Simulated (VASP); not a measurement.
# RbAgI2 (R-3m) in VASP: single point with PBE

Aim: the single point of RbAgI2 with PBE.

All numbers are computed with VASP 6.6.1; they aren't measurements. Logs are shortened: lines on timing, memory, paths and dates and some standing lists are left out, and cuts for length are marked.

## Step 1: The cell of the first run

It takes space group R-3m (No. 166, trigonal). The conventional cell has a = 4.671 Å, b = 4.671 Å, c = 24.011 Å, α = 90.00°, β = 90.00°, γ = 120.00°. Within 4.9 Å of Rb (site symmetry -3m) lie 6 I at 3.61 Å and 6 Rb at 4.67 Å and 6 Ag at 4.83 Å. Within 4.1 Å of Ag (site symmetry -3m) lie 6 I at 3.14 Å. I (site symmetry 3m) has 3 Ag at 3.14 Å and 3 Rb at 3.61 Å and 3 I at 4.18 Å within 4.2 Å.

## Step 2: Single point, PBE

The input, INCAR:

```
  ALGO = Normal
  EDIFF = 1E-6
  ENCUT = 500
  GGA = PE
  GGA_COMPAT = F
  ISIF = 2
  ISMEAR = 0
  LASPH = T
  LCHARG = T
  LELF = T
  LREAL = F
  LVHAR = T
  LWAVE = F
  NBANDS = 25
  NELM = 120
  PREC = Accurate
  SIGMA = 0.01
```

The input, KPOINTS:

```
k-points
0
Gamma
  4 4 4
```

The input, POSCAR:

```
RbAgI2
1.0
    2.3356816860      1.3485064502      8.0035903508
   -2.3356816860      1.3485064502      8.0035903508
    0.0000000000     -2.6970129003      8.0035903509
Rb Ag I
1 1 2
Direct
    1.0000000000      0.0000000000      0.0000000000
    0.5000000000      0.5000000000      0.5000000000
    0.2332601388      0.2332601388      0.2332601388
    0.7667398612      0.7667398612      0.7667398612
```

Potentials or basis: VASP PAW PBE potentials, release 64 (Rb_sv, Ag, I).

Started as:

```
> cat potpaw_PBE.64/Rb_sv/POTCAR potpaw_PBE.64/Ag/POTCAR potpaw_PBE.64/I/POTCAR > POTCAR
> mpirun -np 1 vasp_std > vasp.out
```

OUTCAR:

```text
EDIFF = 1E-6
   ENCUT = 500
   GGA = PE
   ISIF = 2
   ISMEAR = 0
   LASPH = T
   LREAL = F
   NELM = 120
   PREC = Accurate

 ion  position               nearest neighbor table
   1  0.000  0.000  0.000-   4 3.61   4 3.61   3 3.61   3 3.61   4 3.61   3 3.61
   2  0.500  0.500  0.500-   3 3.14   3 3.14   4 3.14   4 3.14   3 3.14   4 3.14
   3  0.233  0.233  0.233-   2 3.14   2 3.14   2 3.14   1 3.61   1 3.61   1 3.61
   4  0.767  0.767  0.767-   2 3.14   2 3.14   2 3.14   1 3.61   1 3.61   1 3.61

  LATTYP: Found a trigonal (rhomboedric) cell.
 ALAT       =     8.4457881271
 COS(alpha) =     0.8470403287

  Lattice vectors:

 A1 = (   2.3356816860,   1.3485064502,   8.0035903508)
 A2 = (  -2.3356816860,   1.3485064502,   8.0035903508)
 A3 = (   0.0000000000,  -2.6970129003,   8.0035903509)

Analysis of symmetry for initial positions (statically):
=====================================================================
 Subroutine PRICEL returns:
 Original cell was already a primitive cell.

 Routine SETGRP: Setting up the symmetry group for a
 trigonal (rhombohedral) supercell.

 Subroutine GETGRP returns: Found 12 space group operations
 (whereof 12 operations were pure point group operations)
 out of a pool of 12 trial point group operations.

The static configuration has the point symmetry D_3d.

Analysis of symmetry for dynamics (positions and initial velocities):
=====================================================================
 Subroutine PRICEL returns:
 Original cell was already a primitive cell.

 Routine SETGRP: Setting up the symmetry group for a
 trigonal (rhombohedral) supercell.

 Subroutine GETGRP returns: Found 12 space group operations
 (whereof 12 operations were pure point group operations)
 out of a pool of 12 trial point group operations.

The dynamic configuration has the point symmetry D_3d.

 Subroutine INISYM returns: Found 12 space group operations
 (whereof 12 operations are pure point group operations),
 and found     1 'primitive' translations

----------------------------------------------------------------------------------------

                                     Primitive cell

  volume of cell :     151.2526

  direct lattice vectors                    reciprocal lattice vectors
     2.335681686  1.348506450  8.003590351     0.214070266  0.123593526  0.041647975
    -2.335681686  1.348506450  8.003590351    -0.214070266  0.123593526  0.041647975
     0.000000000 -2.697012900  8.003590351     0.000000000 -0.247187051  0.041647975

  length of vectors
     8.445788127  8.445788127  8.445788127     0.250671084  0.250671084  0.250671084

  position of ions in fractional coordinates (direct lattice)
     0.000000000  0.000000000  0.000000000
     0.500000000  0.500000000  0.500000000
     0.233260139  0.233260139  0.233260139
     0.766739861  0.766739861  0.766739861

  ion indices of the primitive-cell ions
   primitive index   ion index
                 1           1
                 2           2
                 3           3
                 4           4

----------------------------------------------------------------------------------------

 KPOINTS: k-points

Automatic generation of k-mesh.
 Grid dimensions read from file:
 generate k-points for:    4    4    4

 Generating k-lattice:

  Cartesian coordinates                     Fractional coordinates (reciprocal lattice)
     0.053517567  0.030898381  0.010411994     0.250000000  0.000000000  0.000000000
    -0.053517567  0.030898381  0.010411994     0.000000000  0.250000000  0.000000000
     0.000000000 -0.061796763  0.010411994     0.000000000  0.000000000  0.250000000

  Length of vectors
     0.062667771  0.062667771  0.062667771

  Shift w.r.t. Gamma in fractional coordinates (k-lattice)
     0.000000000  0.000000000  0.000000000

 Subroutine IBZKPT returns following result:
 ===========================================

 Found     13 irreducible k-points:

 Following reciprocal coordinates:
            Coordinates               Weight
  0.000000  0.000000  0.000000      1.000000
  0.250000 -0.000000  0.000000      6.000000
  0.500000 -0.000000  0.000000      3.000000
  0.250000  0.250000  0.000000      6.000000
  0.500000  0.250000 -0.000000     12.000000
 -0.250000  0.250000  0.000000      6.000000
  0.500000  0.500000  0.000000      3.000000
  0.250000  0.250000  0.250000      2.000000
  0.500000  0.250000  0.250000      6.000000
 -0.250000  0.250000  0.250000      6.000000
  0.500000  0.500000  0.250000      6.000000
 -0.250000  0.500000  0.250000      6.000000
  0.500000  0.500000  0.500000      1.000000
   k-points           NKPTS =     13   k-points in BZ     NKDIM =     13   number of bands    NBANDS=     25
   number of dos      NEDOS =    301   number of ions     NIONS =      4
   total plane-waves  NPLWV = 262144
   dimension x,y,z NGX =    64 NGY =   64 NGZ =   64
   dimension x,y,z NGXF=   128 NGYF=  128 NGZF=  128
   ions per type =               1   1   2
   NGX,Y,Z   is equivalent  to a cutoff of  12.60, 12.60, 12.60 a.u.
   NGXF,Y,Z  is equivalent  to a cutoff of  25.20, 25.20, 25.20 a.u.
 SYSTEM =  unknown system
   PREC   = accura    normal or accurate (medium, high low for compatibility)
   ISTART =      0    job   : 0-new  1-cont  2-samecut
   ICHARG =      2    charge: 1-file 2-atom 10-const
   ISPIN  =      1    spin polarized calculation?
   LNONCOLLINEAR =      F non collinear calculations
   LSORBIT =      F    spin-orbit coupling
   LASPH  =      T    aspherical Exc in radial PAW
   ENCUT  =  500.0 eV  36.75 Ry    6.06 a.u.  15.40 15.40 15.40*2*pi/ulx,y,z
   NELM   =    120;   NELMIN=  2; NELMDL= -5     # of ELM steps
   EDIFF  = 0.1E-05   stopping-criterion for ELM
   LREAL  =      F    real-space projection
   EDIFFG = 0.1E-04   stopping-criterion for IOM
   NSW    =      0    number of steps for IOM
   IBRION =     -1    ionic relax: 0-MD 1-quasi-New 2-CG
   NFREE  =      0    steps in history (QN), initial steepest desc. (CG)
   ISIF   =      2    stress and relaxation
   ISYM   =      2    0-nonsym 1-usesym 2-fastsym
   POTIM  = 0.5000    time-step for ionic-motion
   TEBEG  =    0.0;   TEEND  =   0.0 temperature during run
   PSTRESS=    0.0 pullay stress
   NELECT =      34.0000    total number of electrons
   NUPDOWN=      -1.0000    fix difference up-down
   EMIN   =  10.00;   EMAX   =-10.00  energy-range for DOS
   EFERMI =   0.00;   METHOD = LEGACY
   ISMEAR =     0;   SIGMA  =   0.01  broadening in eV -4-tet -1-fermi 0-gaus
   EFERMI_NEDOS =   21; number of points for ismear=-14 and -15
   IALGO  =     38    algorithm
   IMIX   =      4    mixing-type and parameters
     AMIX     =   0.40;   BMIX     =  1.00
     AMIX_MAG =   1.60;   BMIX_MAG =  1.00
  volume/ion in A,a.u.               =      37.81       255.18
  Fermi-wavevector in a.u.,A,eV,Ry     =   0.995406  1.881044 13.481100  0.990833
  Thomas-Fermi vector in A             =   2.127424
   LORBIT       =      0    0 simple, 1 ext, 2 COOP (PROOUT), +10 PAW based schemes
   GGA     = PE    functional components
   LHFCALC =     F    Hartree Fock is set to
   AEXX    =    0.0000 exact exchange contribution
   IVDW    =     0    specifies the selected vdW correction
   LEPSILON=     F    determine dielectric tensor
   LRPA    =     F    only Hartree local field effects (RPA)
 non-spin polarized calculation
 Gauss-broadening in eV      SIGMA  =   0.01
  energy-cutoff  :      500.00
  volume of cell :      151.25
 maximum number of plane-waves:      3884
 NGX is ok and might be reduce to    64
   NGX = 31   NGY = 31   NGZ = 31

 number of electron      34.0000000 magnetization

 Free energy of the ion-electron system (eV)
  ---------------------------------------------------
  ext. energy  EPLUGINS =         0.00000000
  ---------------------------------------------------
  free energy    TOTEN  =        -9.86273377 eV

  energy without entropy =       -9.86273377  energy(sigma->0) =       -9.86273377

 E-fermi :   1.9705     XC(G=0):  -8.1325

 val. band max:        1.8853515936   @ k =   0.5000   0.5000   0.5000
 cond. band min:       4.0659849437   @ k =   0.0000   0.0000   0.0000
 fundamental gap:      2.1806333501
 Fermi energy:         1.9704971669

 k-point     1 :       0.0000    0.0000    0.0000
  band No.  band energies     occupation
      1     -24.1708      2.00000
      2      -9.7938      2.00000
      3      -9.5994      2.00000
      4      -8.2521      2.00000
      5      -8.2521      2.00000
      6      -8.0418      2.00000
[... 17 lines left out ...]
     24       8.2235      0.00000
     25       9.0756      0.00000

 k-point     2 :       0.2500   -0.0000    0.0000
  band No.  band energies     occupation
      1     -24.1664      2.00000
      2      -9.6998      2.00000
      3      -9.5170      2.00000
      4      -8.2842      2.00000
      5      -8.2739      2.00000
      6      -8.1282      2.00000
[... 17 lines left out ...]
     24       9.1374      0.00000
     25       9.2672      0.00000

 k-point     3 :       0.5000   -0.0000    0.0000
  band No.  band energies     occupation
      1     -24.1621      2.00000
      2      -9.5573      2.00000
      3      -9.4814      2.00000
      4      -8.3232      2.00000
      5      -8.2954      2.00000
      6      -8.1949      2.00000
[... 17 lines left out ...]
     24       9.0371      0.00000
     25      10.2006      0.00000

 k-point     4 :       0.2500    0.2500    0.0000
  band No.  band energies     occupation
      1     -24.1664      2.00000
      2      -9.7284      2.00000
      3      -9.4808      2.00000
      4      -8.2821      2.00000
      5      -8.2739      2.00000
      6      -8.1397      2.00000
[... 17 lines left out ...]
     24       8.9880      0.00000
     25       9.1035      0.00000

 k-point     5 :       0.5000    0.2500   -0.0000
  band No.  band energies     occupation
      1     -24.1621      2.00000
      2      -9.5691      2.00000
      3      -9.4695      2.00000
      4      -8.3102      2.00000
      5      -8.2805      2.00000
      6      -8.2237      2.00000
[... 17 lines left out ...]
     24       9.3025      0.00000
     25       9.8190      0.00000

 k-point     6 :      -0.2500    0.2500    0.0000
  band No.  band energies     occupation
      1     -24.1621      2.00000
      2      -9.5838      2.00000
      3      -9.4509      2.00000
      4      -8.3079      2.00000
      5      -8.2875      2.00000
      6      -8.2244      2.00000
[... 17 lines left out ...]
     24       9.1894      0.00000
     25       9.5018      0.00000

 k-point     7 :       0.5000    0.5000    0.0000
  band No.  band energies     occupation
      1     -24.1621      2.00000
      2      -9.6131      2.00000
      3      -9.4164      2.00000
      4      -8.3328      2.00000
      5      -8.2955      2.00000
      6      -8.1939      2.00000
[... 17 lines left out ...]
     24       9.8124      0.00000
     25       9.8213      0.00000

 k-point     8 :       0.2500    0.2500    0.2500
  band No.  band energies     occupation
      1     -24.1708      2.00000
      2      -9.8653      2.00000
      3      -9.5044      2.00000
      4      -8.2521      2.00000
      5      -8.2521      2.00000
      6      -8.0718      2.00000
[... 17 lines left out ...]
     24       8.2623      0.00000
     25       9.3386      0.00000

 k-point     9 :       0.5000    0.2500    0.2500
  band No.  band energies     occupation
      1     -24.1664      2.00000
      2      -9.7218      2.00000
      3      -9.4939      2.00000
      4      -8.2739      2.00000
      5      -8.2718      2.00000
      6      -8.1397      2.00000
[... 17 lines left out ...]
     24       9.0895      0.00000
     25       9.1046      0.00000

 k-point    10 :      -0.2500    0.2500    0.2500
  band No.  band energies     occupation
      1     -24.1621      2.00000
      2      -9.5915      2.00000
      3      -9.4427      2.00000
      4      -8.3278      2.00000
      5      -8.2955      2.00000
      6      -8.1945      2.00000
[... 17 lines left out ...]
     24       9.4455      0.00000
     25      10.3354      0.00000

 k-point    11 :       0.5000    0.5000    0.2500
  band No.  band energies     occupation
      1     -24.1664      2.00000
      2      -9.7455      2.00000
      3      -9.4627      2.00000
      4      -8.2739      2.00000
      5      -8.2682      2.00000
      6      -8.1527      2.00000
[... 17 lines left out ...]
     24       8.9103      0.00000
     25       8.9432      0.00000

 k-point    12 :      -0.2500    0.5000    0.2500
  band No.  band energies     occupation
      1     -24.1621      2.00000
      2      -9.5449      2.00000
      3      -9.4975      2.00000
      4      -8.3117      2.00000
      5      -8.2745      2.00000
      6      -8.2230      2.00000
[... 17 lines left out ...]
     24       9.4145      0.00000
     25      10.1552      0.00000

 k-point    13 :       0.5000    0.5000    0.5000
  band No.  band energies     occupation
      1     -24.1708      2.00000
      2      -9.9107      2.00000
      3      -9.4341      2.00000
      4      -8.2522      2.00000
      5      -8.2522      2.00000
      6      -8.1033      2.00000
[... 17 lines left out ...]
     24       8.3860      0.00000
     25       9.6630      0.00000

------------------------ aborting loop because EDIFF is reached ----------------------------------------

  FORCE on cell =-STRESS in cart. coord.  units (eV):
  Direction    XX          YY          ZZ          XY          YZ          ZX
  --------------------------------------------------------------------------------------
  -------------------------------------------------------------------------------------
  Total        0.5124820      0.5124820      0.3443458      0.0000000     -0.0000000      0.0000000
  in kB        5.4285821      5.4285821      3.6475612      0.0000000     -0.0000000      0.0000000
  external PRESSURE =       4.8349085 kB  Pullay stress =       0.0000000 kB

 VOLUME and BASIS-vectors are now :
 -----------------------------------------------------------------------------
  energy-cutoff  :      500.00
  volume of cell :      151.25
      direct lattice vectors                 reciprocal lattice vectors
     2.335681686  1.348506450  8.003590351     0.214070266  0.123593526  0.041647975
    -2.335681686  1.348506450  8.003590351    -0.214070266  0.123593526  0.041647975
     0.000000000 -2.697012900  8.003590351     0.000000000 -0.247187051  0.041647975

 POSITION                                       TOTAL-FORCE (eV/Angst)
 -----------------------------------------------------------------------------------
      0.00000      0.00000      0.00000         0.000000      0.000000      0.000000
      0.00000      0.00000     12.00539         0.000000      0.000000      0.000000
      0.00000      0.00000      5.60076         0.000000     -0.000000     -0.033798
      0.00000      0.00000     18.41002         0.000000      0.000000      0.033798
 -----------------------------------------------------------------------------------
    total drift:                                0.000000     -0.000000     -0.000000

  FREE ENERGIE OF THE ION-ELECTRON SYSTEM (eV)
  ---------------------------------------------------
  free  energy   TOTEN  =        -9.8627337667 eV

  energy  without entropy=       -9.8627337667  energy(sigma->0) =       -9.86273377
```

Wall time 3.6 min (1 thread of Intel Xeon 8481C, shared host); peak memory 0.53 GiB.

Results:

| Quantity | Value |
| --- | --- |
| Free energy | -9.8627 eV |
| Pressure | 0.5 GPa |
| Largest force | 0.034 eV/Å |
| Band gap on the k mesh | 2.18 eV (least direct gap 2.30 eV) |

Forces in eV/Å, atoms in the order of the input:
```
Rb   0.000  0.000  0.000
Ag   0.000  0.000  0.000
I    0.000  0.000 -0.034
I    0.000  0.000  0.034
```

Stress tensor (GPa, compression positive):
```
0.54 0.00 0.00
0.00 0.54 0.00
0.00 0.00 0.36
```

Caveat: spin-orbit coupling is left out, which moves the levels of the heavy elements. A k mesh can miss the band edges.
